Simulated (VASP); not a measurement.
# BeB3 (Pm-3m) in VASP: notebook

Runs on BeB3. Level: PBE. Tasks: single point, relaxation of cell and atoms.

Everything below comes from runs of VASP 6.6.1. Logs are shortened: lines on timing, memory, paths and dates and some standing lists are left out, and cuts for length are marked.

## Step 1: The cell of the first run

Symmetry: Pm-3m, No. 221, cubic system. The conventional cell has a = 2.919 Å, b = 2.919 Å, c = 2.919 Å, α = 90.00°, β = 90.00°, γ = 90.00°. Be (site symmetry m-3m) is surrounded by 12 B at 2.06 Å. B (site symmetry 4/mmm) is surrounded by 4 Be at 2.06 Å and 8 B at 2.06 Å.

The cell was built by a generator and needn't be a form met in nature.

## Step 2: Single point, PBE (species swapped into the CeTl3 type (Pm-3m, No. 221))

The input, INCAR:

```
SYSTEM = BeB3
  PREC = Accurate
  ENCUT = 520
  EDIFF = 1E-7
  ISMEAR = 0
  SIGMA = 0.1
  LREAL = .False.
  LASPH = .True.
  NELM = 100
  ALGO = Fast
  ISIF = 2
  LWAVE = .False.
  LCHARG = .True.
  GGA = PE
  LELF = .True.
  LVHAR = .True.
  NBANDS = 14
```

The input, KPOINTS:

```
Automatic mesh
0
Gamma
  16 16 16
  0 0 0
```

The input, POSCAR:

```
BeB3
1.0
    2.9194588928      0.0000000000      0.0000000000
    0.0000000000      2.9194588928      0.0000000000
    0.0000000000      0.0000000000      2.9194588928
Be B
1 3
Direct
    0.0000000000      0.0000000000      0.0000000000
    0.0000000000      0.5000000000      0.5000000000
    0.5000000000      0.5000000000      0.0000000000
    0.5000000000      0.0000000000      0.5000000000
```

Potentials or basis: VASP PAW PBE potentials, release 64 (Be, B).

On the command line:

```sh
$ cat potpaw_PBE.64/Be/POTCAR potpaw_PBE.64/B/POTCAR > POTCAR
$ mpirun -np 1 vasp_std > vasp.out
```

OUTCAR:

```text
SYSTEM = BeB3
   PREC = Accurate
   ENCUT = 520
   EDIFF = 1E-7
   ISMEAR = 0
   LREAL = .False.
   LASPH = .True.
   NELM = 100
   ISIF = 2
   GGA = PE

 ion  position               nearest neighbor table
   1  0.000  0.000  0.000-   2 2.06   3 2.06   4 2.06   2 2.06   4 2.06   2 2.06   3 2.06   2 2.06
                             3 2.06   4 2.06   4 2.06   3 2.06
   2  0.000  0.500  0.500-   1 2.06   3 2.06   4 2.06   1 2.06   3 2.06   1 2.06   4 2.06   1 2.06
                             3 2.06   4 2.06   3 2.06   4 2.06
   3  0.500  0.500  0.000-   1 2.06   2 2.06   4 2.06   2 2.06   4 2.06   1 2.06   4 2.06   4 2.06
                             1 2.06   2 2.06   2 2.06   1 2.06
   4  0.500  0.000  0.500-   1 2.06   2 2.06   3 2.06   1 2.06   3 2.06   2 2.06   3 2.06   3 2.06
                             1 2.06   2 2.06   1 2.06   2 2.06

  LATTYP: Found a simple cubic cell.
 ALAT       =     2.9194588928

  Lattice vectors:

 A1 = (   2.9194588928,   0.0000000000,   0.0000000000)
 A2 = (   0.0000000000,   2.9194588928,   0.0000000000)
 A3 = (   0.0000000000,   0.0000000000,   2.9194588928)

Analysis of symmetry for initial positions (statically):
=====================================================================
 Subroutine PRICEL returns:
 Original cell was already a primitive cell.

 Routine SETGRP: Setting up the symmetry group for a
 simple cubic supercell.

 Subroutine GETGRP returns: Found 48 space group operations
 (whereof 48 operations were pure point group operations)
 out of a pool of 48 trial point group operations.

The static configuration has the point symmetry O_h .

Analysis of symmetry for dynamics (positions and initial velocities):
=====================================================================
 Subroutine PRICEL returns:
 Original cell was already a primitive cell.

 Routine SETGRP: Setting up the symmetry group for a
 simple cubic supercell.

 Subroutine GETGRP returns: Found 48 space group operations
 (whereof 48 operations were pure point group operations)
 out of a pool of 48 trial point group operations.

The dynamic configuration has the point symmetry O_h .

 Subroutine INISYM returns: Found 48 space group operations
 (whereof 48 operations are pure point group operations),
 and found     1 'primitive' translations

----------------------------------------------------------------------------------------

                                     Primitive cell

  volume of cell :      24.8832

  direct lattice vectors                    reciprocal lattice vectors
     2.919458893  0.000000000  0.000000000     0.342529228  0.000000000  0.000000000
     0.000000000  2.919458893  0.000000000     0.000000000  0.342529228  0.000000000
     0.000000000  0.000000000  2.919458893     0.000000000  0.000000000  0.342529228

  length of vectors
     2.919458893  2.919458893  2.919458893     0.342529228  0.342529228  0.342529228

  position of ions in fractional coordinates (direct lattice)
     0.000000000  0.000000000  0.000000000
     0.000000000  0.500000000  0.500000000
     0.500000000  0.500000000  0.000000000
     0.500000000  0.000000000  0.500000000

  ion indices of the primitive-cell ions
   primitive index   ion index
                 1           1
                 2           2
                 3           3
                 4           4

----------------------------------------------------------------------------------------

 KPOINTS: Automatic mesh

Automatic generation of k-mesh.
 Grid dimensions read from file:
 generate k-points for:   16   16   16

 Generating k-lattice:

  Cartesian coordinates                     Fractional coordinates (reciprocal lattice)
     0.021408077  0.000000000  0.000000000     0.062500000  0.000000000  0.000000000
     0.000000000  0.021408077  0.000000000     0.000000000  0.062500000  0.000000000
     0.000000000  0.000000000  0.021408077     0.000000000  0.000000000  0.062500000

  Length of vectors
     0.021408077  0.021408077  0.021408077

  Shift w.r.t. Gamma in fractional coordinates (k-lattice)
     0.000000000  0.000000000  0.000000000

 Subroutine IBZKPT returns following result:
 ===========================================

 Found    165 irreducible k-points:

 Following reciprocal coordinates:
            Coordinates               Weight
  0.000000  0.000000  0.000000      1.000000
  0.062500  0.000000  0.000000      6.000000
  0.125000  0.000000  0.000000      6.000000
  0.187500  0.000000  0.000000      6.000000
  0.250000  0.000000  0.000000      6.000000
  0.312500  0.000000  0.000000      6.000000
[... 16 lines left out ...]
  0.437500  0.125000  0.000000     24.000000
  0.500000  0.125000  0.000000     12.000000
 [... further k-points ...]
   k-points           NKPTS =    165   k-points in BZ     NKDIM =    165   number of bands    NBANDS=     14
   number of dos      NEDOS =    301   number of ions     NIONS =      4
   total plane-waves  NPLWV =  13824
   dimension x,y,z NGX =    24 NGY =   24 NGZ =   24
   dimension x,y,z NGXF=    48 NGYF=   48 NGZF=   48
   ions per type =               1   3
   NGX,Y,Z   is equivalent  to a cutoff of  13.67, 13.67, 13.67 a.u.
   NGXF,Y,Z  is equivalent  to a cutoff of  27.33, 27.33, 27.33 a.u.
 SYSTEM =  BeB3
   PREC   = accura    normal or accurate (medium, high low for compatibility)
   ISTART =      0    job   : 0-new  1-cont  2-samecut
   ICHARG =      2    charge: 1-file 2-atom 10-const
   ISPIN  =      1    spin polarized calculation?
   LNONCOLLINEAR =      F non collinear calculations
   LSORBIT =      F    spin-orbit coupling
   LASPH  =      T    aspherical Exc in radial PAW
   ENCUT  =  520.0 eV  38.22 Ry    6.18 a.u.   5.43  5.43  5.43*2*pi/ulx,y,z
   NELM   =    100;   NELMIN=  2; NELMDL= -5     # of ELM steps
   EDIFF  = 0.1E-06   stopping-criterion for ELM
   LREAL  =      F    real-space projection
   EDIFFG = 0.1E-05   stopping-criterion for IOM
   NSW    =      0    number of steps for IOM
   IBRION =     -1    ionic relax: 0-MD 1-quasi-New 2-CG
   NFREE  =      0    steps in history (QN), initial steepest desc. (CG)
   ISIF   =      2    stress and relaxation
   ISYM   =      2    0-nonsym 1-usesym 2-fastsym
   POTIM  = 0.5000    time-step for ionic-motion
   TEBEG  =    0.0;   TEEND  =   0.0 temperature during run
   PSTRESS=    0.0 pullay stress
   NELECT =      11.0000    total number of electrons
   NUPDOWN=      -1.0000    fix difference up-down
   EMIN   =  10.00;   EMAX   =-10.00  energy-range for DOS
   EFERMI =   0.00;   METHOD = LEGACY
   ISMEAR =     0;   SIGMA  =   0.10  broadening in eV -4-tet -1-fermi 0-gaus
   EFERMI_NEDOS =   21; number of points for ismear=-14 and -15
   IALGO  =     68    algorithm
   IMIX   =      4    mixing-type and parameters
     AMIX     =   0.40;   BMIX     =  1.00
     AMIX_MAG =   1.60;   BMIX_MAG =  1.00
  volume/ion in A,a.u.               =       6.22        41.98
  Fermi-wavevector in a.u.,A,eV,Ry     =   1.247106  2.356689 21.160778  1.555273
  Thomas-Fermi vector in A             =   2.381253
   LORBIT       =      0    0 simple, 1 ext, 2 COOP (PROOUT), +10 PAW based schemes
   GGA     = PE    functional components
   LHFCALC =     F    Hartree Fock is set to
   AEXX    =    0.0000 exact exchange contribution
   IVDW    =     0    specifies the selected vdW correction
   LEPSILON=     F    determine dielectric tensor
   LRPA    =     F    only Hartree local field effects (RPA)
 non-spin polarized calculation
 RMM-DIIS sequential band-by-band and
 Gauss-broadening in eV      SIGMA  =   0.10
  energy-cutoff  :      520.00
  volume of cell :       24.88
 maximum number of plane-waves:       691
 NGX is ok and might be reduce to    24
   NGX = 11   NGY = 11   NGZ = 11

 number of electron      11.0000000 magnetization

 Free energy of the ion-electron system (eV)
  ---------------------------------------------------
  ext. energy  EPLUGINS =         0.00000000
  ---------------------------------------------------
  free energy    TOTEN  =       -20.43155943 eV

  energy without entropy =      -20.42775846  energy(sigma->0) =      -20.42965894

 E-fermi :   9.6920     XC(G=0): -12.4288

 val. band max:        9.6886998951   @ k =   0.4375   0.1875   0.0000
 cond. band min:       9.7076588125   @ k =   0.0625   0.0000   0.0000
 fundamental gap:      0.0189589174
 Fermi energy:         9.6919776846

 k-point     1 :       0.0000    0.0000    0.0000
  band No.  band energies     occupation
      1      -7.5903      2.00000
      2       3.7857      2.00000
      3       3.7857      2.00000
      4       3.7857      2.00000
      5       9.6883      1.04167
      6       9.6883      1.04167
      7      13.2469      0.00000
      8      15.8706      0.00000
      9      15.8706      0.00000
     10      15.8706      0.00000
     11      18.0024      0.00000
     12      18.0024      0.00000
     13      18.0024      0.00000
     14      25.9378      0.00000

 k-point     2 :       0.0625    0.0000    0.0000
  band No.  band energies     occupation
      1      -7.5376      2.00000
      2       3.3835      2.00000
      3       3.8498      2.00000
      4       3.8498      2.00000
      5       9.7077      0.82450
      6      10.0411      0.00000
      7      13.3792      0.00000
      8      15.6908      0.00000
      9      15.6908      0.00000
     10      15.7901      0.00000
     11      17.8243      0.00000
     12      17.8243      0.00000
     13      18.0003      0.00000
     14      26.0086      0.00000
[... 343 lines left out ...]
      1      -4.8920      2.00000
      2      -2.8417      2.00000
      3       5.1509      2.00000
      4       7.0385      2.00000
      5       7.0470      2.00000
      6       9.3925      1.99998
      7      12.2669      0.00000
      8      12.6936      0.00000
      9      14.8415      0.00000
     10      17.8809      0.00000
     11      18.0156      0.00000
     12      18.8369      0.00000
     13      21.0805      0.00000
     14      22.1109      0.00000

 k-point    24 :       0.5000    0.1250    0.0000
  band No.  band energies     occupation
      1      -4.4875      2.00000
      2      -3.3486      2.00000
      3       5.6368      2.00000
      4       6.4890      2.00000
      5       7.5371      2.00000
      6       8.7835      2.00000
      7      12.3457      0.00000
      8      12.6387      0.00000
      9      14.7560      0.00000
     10      17.8798      0.00000
     11      18.2570      0.00000
     12      19.0222      0.00000
     13      20.7451      0.00000
     14      21.8919      0.00000

 [... further k-points ...]

------------------------ aborting loop because EDIFF is reached ----------------------------------------

  FORCE on cell =-STRESS in cart. coord.  units (eV):
  Direction    XX          YY          ZZ          XY          YZ          ZX
  --------------------------------------------------------------------------------------
  -------------------------------------------------------------------------------------
  Total        0.0266471      0.0266471      0.0266471     -0.0000000     -0.0000000     -0.0000000
  in kB        1.7157453      1.7157453      1.7157453     -0.0000000     -0.0000000     -0.0000000
  external PRESSURE =       1.7157453 kB  Pullay stress =       0.0000000 kB

 VOLUME and BASIS-vectors are now :
 -----------------------------------------------------------------------------
  energy-cutoff  :      520.00
  volume of cell :       24.88
      direct lattice vectors                 reciprocal lattice vectors
     2.919458893  0.000000000  0.000000000     0.342529228  0.000000000  0.000000000
     0.000000000  2.919458893  0.000000000     0.000000000  0.342529228  0.000000000
     0.000000000  0.000000000  2.919458893     0.000000000  0.000000000  0.342529228

 POSITION                                       TOTAL-FORCE (eV/Angst)
 -----------------------------------------------------------------------------------
      0.00000      0.00000      0.00000         0.000000      0.000000      0.000000
      0.00000      1.45973      1.45973         0.000000      0.000000      0.000000
      1.45973      1.45973      0.00000         0.000000      0.000000      0.000000
      1.45973      0.00000      1.45973         0.000000      0.000000      0.000000
 -----------------------------------------------------------------------------------
    total drift:                                0.000000     -0.000000     -0.000000

  FREE ENERGIE OF THE ION-ELECTRON SYSTEM (eV)
  ---------------------------------------------------
  free  energy   TOTEN  =       -20.4315594317 eV

  energy  without entropy=      -20.4277584571  energy(sigma->0) =      -20.42965894
```

Run time: 16 s. Hardware: 1 thread of Intel Xeon 6975P-C (Granite Rapids), shared host; peak memory 0.16 GiB.

Results:

```yaml
Free_energy: -20.4316 eV
Pressure: 0.2 GPa
Band_gap_on_the_k_mesh: none (metal or under the smearing width)
```

Levels at points of the mesh, in eV from the Fermi level:
```tsv
k point	band 2	band 3	band 4	band 5	band 6	band 7	band 8	band 9	band 10	band 11
(0.00, 0.00, 0.00)	-5.91	-5.91	-5.91	0.00	0.00	3.55	6.18	6.18	6.18	8.31
(0.50, 0.00, 0.00)	-13.24	-2.41	-2.41	-1.15	-1.15	0.67	1.73	4.18	7.77	9.75
(0.50, 0.50, 0.00)	-10.63	-10.63	-9.13	1.57	1.59	1.59	4.85	5.50	6.06	6.06
(0.50, 0.50, 0.50)	-8.46	-8.46	-8.46	-5.23	-5.23	-5.23	0.36	12.79	12.79	12.79
```

## Step 3: Relaxation of cell and atoms, PBE (species swapped into the CeTl3 type (Pm-3m, No. 221))

The input, INCAR:

```
  PREC = Accurate
  ENCUT = 600
  EDIFF = 1E-6
  ISMEAR = 0
  SIGMA = 0.1
  LREAL = False
  LASPH = True
  NELM = 80
  ALGO = Normal
  ISIF = 3
  LWAVE = False
  LCHARG = False
  GGA = PE
  IBRION = 2
  NSW = 100
  EDIFFG = -0.01
```

The input, KPOINTS:

```
regular mesh
0
Gamma
  16 16 16
```

POSCAR is that of step 2.

Potentials or basis: VASP PAW PBE potentials, release 64 (Be, B).

On the command line:

```sh
$ cat potpaw_PBE.64/Be/POTCAR potpaw_PBE.64/B/POTCAR > POTCAR
$ mpirun -np 1 vasp_std > vasp.out
```

Wall time 9.5 s (1 thread of Intel Xeon 6975P-C (Granite Rapids), shared host); peak memory 0.16 GiB.

Results (log left out):

| Quantity | Value |
| --- | --- |
| Free energy | -20.4344 eV |
| Pressure after relaxing | 0.1 GPa |
| Band gap on the k mesh | none (metal or under the smearing width) |

Final structure:
```
Be B
1.0
     2.91946    0.00000    0.00000
     0.00000    2.91946    0.00000
     0.00000    0.00000    2.91946
Be B
1 3
Direct
  0.00000 0.00000 0.00000
  0.00000 0.50000 0.50000
  0.50000 0.50000 0.00000
  0.50000 0.00000 0.50000
```

Levels at points of the mesh, in eV from the Fermi level:
| k point | band 4 | band 5 | band 6 | band 7 | band 8 | band 9 |
| --- | --- | --- | --- | --- | --- | --- |
| (0.00, 0.00, 0.00) | -5.91 | 0.00 | 0.00 | 3.55 | 6.18 | 6.18 |
| (0.50, 0.00, 0.00) | -2.41 | -1.15 | -1.15 | 0.67 | 1.73 | 4.18 |
| (0.50, 0.50, 0.00) | -9.13 | 1.57 | 1.59 | 1.59 | 4.85 | 5.50 |
| (0.50, 0.50, 0.50) | -8.46 | -5.23 | -5.23 | -5.23 | 0.36 | 12.80 |

Caveat: the relaxation stopped at its first step, so nothing moved.

[end of part 1 of 2]
